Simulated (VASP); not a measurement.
Consider the following.

```yaml
crystal:
  lattice:
    - [2.50835, 0.00000, 0.00000]
    - [-1.25418, 2.17230, 0.00000]
    - [0.00000, 0.00000, 19.26300]
  atoms:
    - { symbol: B, position: [0.66667, 0.33333, 0.41391] }
    - { symbol: B, position: [0.33333, 0.66667, 0.58609] }
    - { symbol: N, position: [0.33333, 0.66667, 0.41380] }
    - { symbol: N, position: [0.66667, 0.33333, 0.58620] }
```

All values below come from PBE GGA with D3 dispersion (Becke-Johnson damping), VASP's PBE PAW potentials (set 64) (plane waves; VASP). Run with PREC = Normal, 500 eV cut-off, 12×12×1 Γ-centred mesh, Gaussian smearing of 0.050 eV, potentials B N.

Problem. What does the run give for the energy per atom (σ→0)?

Solution. 
```yaml
energy per atom (σ→0): -8.901 eV/atom
```

Only differences to runs with the same potentials and settings are physical.

The cell is a sheet with vacuum, built from BN (hex).
